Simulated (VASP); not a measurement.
Method: PBE GGA, VASP's PBE PAW potentials (set 64) (plane waves; VASP 6.6.1).

VASP ran on this input.

File KPOINTS:
```
kpoints
0
Gamma
10 6 1
```

File POSCAR:
```
Mo(211) slab
1
    2.7401252014     0.0000000000     0.0000000000
    0.0000000000     4.4746060322     0.0000000000
    0.0000000000     0.0000000000    29.2755626197
Mo
11
Direct
  0.3167535135   0.5000000000   0.2854979222
  0.6558337576   0.0000000000   0.3222335880
  0.0187951797   0.5000000000   0.3666622248
  0.3450836395   0.0000000000   0.4109482737
  0.6702249392   0.5000000000   0.4565036582
  0.0000000000   0.0000000000   0.5000000000
  0.3297750608   0.5000000000   0.5434963418
  0.6549163605   0.0000000000   0.5890517263
  0.9812048203   0.5000000000   0.6333377752
  0.3441662424   0.0000000000   0.6777664120
  0.6832464865   0.5000000000   0.7145020778
```

**INCAR**
```
# general
SYSTEM =Mo(211) slab
PREC   =Normal
ENCUT  =400
LREAL  =.False.
LASPH  =.True.

# electronic loop
EDIFF  =1E-6
NELM   =100
NELMIN =4
ALGO   =Normal
LMAXMIX=4

# smearing
ISMEAR =1
SIGMA  =0.1

# functional
GGA    =PE

# output
LWAVE  =.False.
LCHARG =.False.
LORBIT =11
LVHAR  =.True.

# other
LDIPOL =.True.
IDIPOL =3
DIPOL  =0.5 0.5 0.5
```

POTCAR, in this order: Mo_sv (PBE.64 set). Program: vasp_std. Read from the step before: WAVECAR.

Output of the run:

**OUTCAR**
```
 ion  position               nearest neighbor table
   1  0.317  0.500  0.285-   3 2.51   2 2.65   2 2.65   3 3.06   2 3.07   2 3.07
   2  0.656  0.000  0.322-   1 2.65   1 2.65   4 2.73   3 2.77   3 2.77   1 3.07   1 3.07   3 3.12
                             3 3.12   4 3.21
   3  0.019  0.500  0.367-   1 2.51   4 2.74   4 2.74   2 2.77   2 2.77   5 2.80   1 3.06   2 3.12
                             2 3.12   4 3.18   4 3.18   5 3.18
   4  0.345  0.000  0.411-   2 2.73   3 2.74   3 2.74   5 2.75   5 2.75   6 2.77   6 3.16   3 3.18
                             3 3.18   5 3.19   5 3.19   2 3.21
   5  0.670  0.500  0.457-   7 2.71   6 2.73   6 2.73   4 2.75   4 2.75   3 2.80   7 3.12   6 3.16
                             6 3.16   3 3.18   4 3.19   4 3.19
   6  0.000  0.000  0.500-   5 2.73   7 2.73   5 2.73   7 2.73   4 2.77   8 2.77   5 3.16   5 3.16
                             7 3.16   7 3.16   8 3.16   4 3.16
   7  0.330  0.500  0.543-   5 2.71   6 2.73   6 2.73   8 2.75   8 2.75   9 2.80   5 3.12   6 3.16
                             6 3.16   9 3.18   8 3.19   8 3.19
   8  0.655  0.000  0.589-  10 2.73   9 2.74   9 2.74   7 2.75   7 2.75   6 2.77   6 3.16   9 3.18
                             9 3.18   7 3.19   7 3.19  10 3.21
   9  0.981  0.500  0.633-  11 2.51   8 2.74   8 2.74  10 2.77  10 2.77   7 2.80  11 3.06  10 3.12
                            10 3.12   8 3.18   8 3.18   7 3.18
  10  0.344  0.000  0.678-  11 2.65  11 2.65   8 2.73   9 2.77   9 2.77  11 3.07  11 3.07   9 3.12
                             9 3.12   8 3.21
  11  0.683  0.500  0.715-   9 2.51  10 2.65  10 2.65   9 3.06  10 3.07  10 3.07
  LATTYP: Found a simple orthorhombic cell.
 ALAT       =     2.7401252014
 B/A-ratio  =     1.6329932771
 C/A-ratio  =    10.6840237098
 Subroutine PRICEL returns:
 Original cell was already a primitive cell.
 Subroutine GETGRP returns: Found  4 space group operations
The static configuration has the point symmetry C_2h.
The dynamic configuration has the point symmetry C_2h.
 Subroutine INISYM returns: Found  4 space group operations
 Subroutine IBZKPT returns following result:
 Found     24 irreducible k-points:

 Following reciprocal coordinates:
            Coordinates               Weight
  0.000000  0.000000  0.000000      1.000000
  0.100000  0.000000  0.000000      2.000000
  0.200000  0.000000  0.000000      2.000000
  0.300000  0.000000  0.000000      2.000000
  0.400000  0.000000  0.000000      2.000000
  0.500000  0.000000  0.000000      1.000000
  0.000000  0.166667  0.000000      2.000000
  0.100000  0.166667  0.000000      4.000000
  0.200000  0.166667  0.000000      4.000000
  0.300000  0.166667  0.000000      4.000000
  0.400000  0.166667  0.000000      4.000000
  0.500000  0.166667  0.000000      2.000000
  0.000000  0.333333  0.000000      2.000000
  0.100000  0.333333  0.000000      4.000000
  0.200000  0.333333  0.000000      4.000000
  0.300000  0.333333  0.000000      4.000000
  0.400000  0.333333  0.000000      4.000000
  0.500000  0.333333  0.000000      2.000000
  0.000000  0.500000  0.000000      1.000000
  0.100000  0.500000  0.000000      2.000000
  0.200000  0.500000  0.000000      2.000000
  0.300000  0.500000  0.000000      2.000000
  0.400000  0.500000  0.000000      2.000000
  0.500000  0.500000  0.000000      1.000000
   k-points           NKPTS =     24   k-points in BZ     NKDIM =     24   number of bands    NBANDS=     92
   number of dos      NEDOS =    301   number of ions     NIONS =     11
   total plane-waves  NPLWV =  48384
   dimension x,y,z NGX =    14 NGY =   24 NGZ =  144
   dimension x,y,z NGXF=    28 NGYF=   48 NGZF=  288
   ions per type =              11
   PREC   = normal    normal or accurate (medium, high low for compatibility)
   ISTART =      1    job   : 0-new  1-cont  2-samecut
   ICHARG =      0    charge: 1-file 2-atom 10-const
   ISPIN  =      1    spin polarized calculation?
   LNONCOLLINEAR =      F non collinear calculations
   LSORBIT =      F    spin-orbit coupling
   INIWAV =      1    electr: 0-lowe 1-rand  2-diag
   ENCUT  =  400.0 eV  29.40 Ry    5.42 a.u.   4.47  7.30 47.74*2*pi/ulx,y,z
   NELM   =    100;   NELMIN=  4; NELMDL=  0     # of ELM steps
...
```

### OSZICAR
```
       N       E                     dE             d eps       ncg     rms          rms(c)
DAV:   1    -0.115831194291E+03   -0.11583E+03   -0.28322E-03  5804   0.242E-01    0.153E-01
DAV:   2    -0.115842793635E+03   -0.11599E-01   -0.55568E-02  5924   0.111E+00    0.580E-01
DAV:   3    -0.115830588077E+03    0.12206E-01   -0.36851E-02  6304   0.103E+00    0.995E-02
DAV:   4    -0.115830404090E+03    0.18399E-03   -0.16436E-03  5724   0.187E-01    0.252E-02
DAV:   5    -0.115830407339E+03   -0.32494E-05   -0.11760E-04  5624   0.405E-02    0.698E-03
DAV:   6    -0.115830407649E+03   -0.30929E-06   -0.13132E-05  5068   0.127E-02    0.326E-03
DAV:   7    -0.115830407685E+03   -0.36674E-07   -0.76233E-07  3280   0.452E-03
   1 F= -.11583041E+03 E0= -.11582990E+03  d E =-.151163E-02
```

### OUTCAR
```
------------------------ aborting loop because EDIFF is reached ----------------------------------------
  FORCE on cell =-STRESS in cart. coord.  units (eV):
  Direction    XX          YY          ZZ          XY          YZ          ZX
  --------------------------------------------------------------------------------------
  Total       -5.8691639     -4.7826013     -2.1995647      0.0000000      0.0000000      0.2289758
  in kB      -26.1972893    -21.3473663     -9.8178605      0.0000000      0.0000000      1.0220442
  external PRESSURE =     -19.1208387 kB  Pullay stress =       0.0000000 kB
  volume of cell :      358.95
      direct lattice vectors                 reciprocal lattice vectors
     2.740125201  0.000000000  0.000000000     0.364946828  0.000000000  0.000000000
     0.000000000  4.474606032  0.000000000     0.000000000  0.223483362  0.000000000
     0.000000000  0.000000000 29.275562620     0.000000000  0.000000000  0.034158182
 POSITION                                       TOTAL-FORCE (eV/Angst)
 -----------------------------------------------------------------------------------
      0.86794      2.23730      8.35811         0.017852      0.000000      0.022037
      1.79707      0.00000      9.43357        -0.005371      0.000000      0.040440
      0.05150      2.23730     10.73424        -0.017379      0.000000      0.044442
      0.94557      0.00000     12.03074        -0.039436     -0.000000     -0.008478
      1.83650      2.23730     13.36440        -0.022120      0.000000      0.022387
      0.00000      0.00000     14.63778         0.000000      0.000000     -0.000000
      0.90362      2.23730     15.91116         0.022120      0.000000     -0.022387
      1.79455      0.00000     17.24482         0.039436      0.000000      0.008478
      2.68862      2.23730     18.54132         0.017379      0.000000     -0.044442
      0.94306      0.00000     19.84199         0.005371      0.000000     -0.040440
      1.87218      2.23730     20.91745        -0.017852      0.000000     -0.022037
 -----------------------------------------------------------------------------------
    total drift:                                0.000000      0.000000      0.000000
  FREE ENERGIE OF THE ION-ELECTRON SYSTEM (eV)
  ---------------------------------------------------
  free  energy   TOTEN  =      -115.8304076854 eV

  energy  without entropy=     -115.8288960594  energy(sigma->0) =     -115.82990381

 total charge

# of ion       s       p       d       tot
------------------------------------------
    1        2.394   6.098   4.012  12.504
    2        2.379   6.174   3.909  12.462
    3        2.386   6.204   3.929  12.519
    4        2.373   6.200   3.889  12.462
    5        2.375   6.201   3.883  12.460
    6        2.376   6.202   3.881  12.460
    7        2.375   6.201   3.883  12.460
    8        2.373   6.200   3.889  12.462
    9        2.386   6.204   3.929  12.519
   10        2.379   6.174   3.909  12.462
   11        2.394   6.098   4.012  12.504
--------------------------------------------------
tot         26.192  67.956  43.126 137.274
```
(Selected blocks of OUTCAR.)

The run did not end as a converged relaxation.

The cell is a thin slab with vacuum, built from Mo (bcc): (211) face.
